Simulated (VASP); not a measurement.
Level of theory: PBEsol GGA, VASP's PBE PAW potentials (set 64) (plane waves; VASP).

A VASP calculation is set up with these files.

### POSCAR
```
Be
1.0
  1.1277801805  -1.9533724056   0.0000000000
  1.1277801805   1.9533724056   0.0000000000
  0.0000000000   0.0000000000   3.5674272054
Be
2
Cart
  1.1277801805   0.6511254374   0.8918568014
  1.1277801805  -0.6511254374   2.6755704041
```

**INCAR**
```
! general
SYSTEM  =  Be
PREC    =  Accurate
ENCUT   =  500
LREAL   =  F
LASPH   =  T

! electronic loop
EDIFF   =  1E-6
NELM    =  100
ALGO    =  Normal

! smearing
ISMEAR  =  1
SIGMA   =  0.1

! functional
GGA     =  PS

! ions
IBRION  =  2
NSW     =  40
ISIF    =  3
EDIFFG  =  -0.02

! output
LWAVE   =  F
LCHARG  =  F
```

**KPOINTS**
```
Automatic mesh
0
Gamma
18 18 10
0 0 0
```

POTCAR, in this order: Be (PBE.64 set). Program: vasp_std.

What VASP printed:

File OUTCAR:
```
 ion  position               nearest neighbor table
   1  0.333  0.667  0.250-   2 2.21   2 2.21   2 2.21   2 2.21   2 2.21   2 2.21
   2  0.667  0.333  0.750-   1 2.21   1 2.21   1 2.21   1 2.21   1 2.21   1 2.21
  LATTYP: Found a hexagonal cell.
 ALAT       =     2.2555602166
 C/A-ratio  =     1.5816147045
 Subroutine PRICEL returns:
 Original cell was already a primitive cell.
 Subroutine GETGRP returns: Found 24 space group operations
The static configuration has the point symmetry D_3d.
 The point group associated with its full space group is D_6h.
The dynamic configuration has the point symmetry D_3d.
 Subroutine INISYM returns: Found 24 space group operations
 Subroutine IBZKPT returns following result:
 Found    222 irreducible k-points:

 Following reciprocal coordinates:
            Coordinates               Weight
  0.000000  0.000000  0.000000      1.000000
  0.055556  0.000000  0.000000      6.000000
  0.111111  0.000000  0.000000      6.000000
  0.166667 -0.000000  0.000000      6.000000
  0.222222  0.000000  0.000000      6.000000
  0.277778  0.000000  0.000000      6.000000
  0.333333 -0.000000  0.000000      6.000000
  0.388889  0.000000  0.000000      6.000000
  0.444444  0.000000  0.000000      6.000000
  0.500000  0.000000  0.000000      3.000000
  0.055556  0.055556  0.000000      6.000000
  0.111111  0.055556  0.000000     12.000000
  0.166667  0.055556  0.000000     12.000000
  0.222222  0.055556  0.000000     12.000000
  0.277778  0.055556  0.000000     12.000000
  0.333333  0.055556  0.000000     12.000000
  0.388889  0.055556  0.000000     12.000000
  0.444444  0.055556  0.000000     12.000000
  0.111111  0.111111  0.000000      6.000000
  0.166667  0.111111  0.000000     12.000000
  0.222222  0.111111  0.000000     12.000000
  0.277778  0.111111  0.000000     12.000000
...
```

### OSZICAR
```
       N       E                     dE             d eps       ncg     rms          rms(c)
DAV:   1    -0.320795218427E+01   -0.32080E+01   -0.17338E+03  2664   0.526E+02
DAV:   2    -0.799577262671E+01   -0.47878E+01   -0.45535E+01  4068   0.616E+01
DAV:   3    -0.802561406559E+01   -0.29841E-01   -0.29727E-01  3540   0.441E+00
DAV:   4    -0.802564056897E+01   -0.26503E-04   -0.26503E-04  3834   0.127E-01
DAV:   5    -0.802564058505E+01   -0.16077E-07   -0.16606E-07  3522   0.154E-03    0.125E+00
DAV:   6    -0.800248735053E+01    0.23153E-01   -0.25927E-03  3006   0.735E-01    0.759E-01
DAV:   7    -0.799280901315E+01    0.96783E-02   -0.36656E-03  2994   0.758E-01    0.142E-02
DAV:   8    -0.799280703016E+01    0.19830E-05   -0.13311E-05  4146   0.360E-02    0.603E-03
DAV:   9    -0.799280769859E+01   -0.66843E-06   -0.45405E-07  2886   0.643E-03
   1 F= -.79928077E+01 E0= -.79927560E+01  d E =-.799281E+01
```

File OUTCAR:
```
------------------------ aborting loop because EDIFF is reached ----------------------------------------
  FORCE on cell =-STRESS in cart. coord.  units (eV):
  Direction    XX          YY          ZZ          XY          YZ          ZX
  --------------------------------------------------------------------------------------
  Total       -0.0123615     -0.0123615      0.0061541      0.0000000      0.0000000      0.0000000
  in kB       -1.2600531     -1.2600529      0.6273045      0.0000000      0.0000000      0.0000000
  external PRESSURE =      -0.6309339 kB  Pullay stress =       0.0000000 kB
  volume of cell :       15.72
      direct lattice vectors                 reciprocal lattice vectors
     1.127780181 -1.953372406  0.000000000     0.443348809 -0.255967576  0.000000000
     1.127780181  1.953372406  0.000000000     0.443348809  0.255967576  0.000000000
     0.000000000  0.000000000  3.567427205     0.000000000  0.000000000  0.280314059
 POSITION                                       TOTAL-FORCE (eV/Angst)
 -----------------------------------------------------------------------------------
      1.12778      0.65113      0.89186        -0.000000      0.000000      0.000000
      1.12778     -0.65113      2.67557         0.000000      0.000000      0.000000
 -----------------------------------------------------------------------------------
    total drift:                                0.000000     -0.000003      0.000005
  FREE ENERGIE OF THE ION-ELECTRON SYSTEM (eV)
  ---------------------------------------------------
  free  energy   TOTEN  =        -7.9928076986 eV

  energy  without entropy=       -7.9926525201  energy(sigma->0) =       -7.99275597

 reached required accuracy - stopping structural energy minimisation
```
(Selected blocks of OUTCAR.)

File OUTCAR:
```
 val. band max:        7.0950429651   @ k =   0.2778   0.2778   0.1000

 cond. band min:       7.2483377330   @ k =   0.3333   0.2778   0.3000


 Fermi energy:         7.2377486982

 k-point     1 :       0.0000    0.0000    0.0000
  band No.  band energies     occupation
      1      -4.3121      2.00000
      2       2.5422      2.00000
      3       8.1352     -0.00000
      4      23.2242      0.00000
      5      23.2242      0.00000
      6      26.0578      0.00000

 k-point     2 :       0.0556    0.0000    0.0000
  band No.  band energies     occupation
      1      -4.2232      2.00000
      2       2.6595      2.00000
      3       8.1611     -0.00000
      4      22.4763      0.00000
      5      22.6581      0.00000
      6      26.0643      0.00000

 k-point     3 :       0.1111    0.0000    0.0000
  band No.  band energies     occupation
      1      -3.9563      2.00000
      2       3.0109      2.00000
      3       8.2334     -0.00000
      4      20.6582      0.00000
      5      21.5286      0.00000
      6      26.0020      0.00000

 k-point     4 :       0.1667   -0.0000    0.0000
  band No.  band energies     occupation
      1      -3.5110      2.00000
      2       3.5954      2.00000
      3       8.3278     -0.00000
      4      18.4278      0.00000
      5      20.3336      0.00000
      6      25.6749      0.00000

 k-point     5 :       0.2222    0.0000    0.0000
  band No.  band energies     occupation
      1      -2.8875      2.00000
      2       4.4107      2.00000
      3       8.3749     -0.00000
      4      16.2356      0.00000
      5      19.2364      0.00000
      6      24.2007      0.00000

 k-point     6 :       0.2778    0.0000    0.0000
  band No.  band energies     occupation
      1      -2.0871      2.00000
      2       5.4522      2.00000
      3       8.1996     -0.00000
      4      14.4438      0.00000
      5      18.3000      0.00000
      6      21.8227      0.00000
...
```

The crystal is Be in the hcp structure, a metal: the apparent gap between the printed band edges comes only from the finite k-mesh. It was relaxed first.
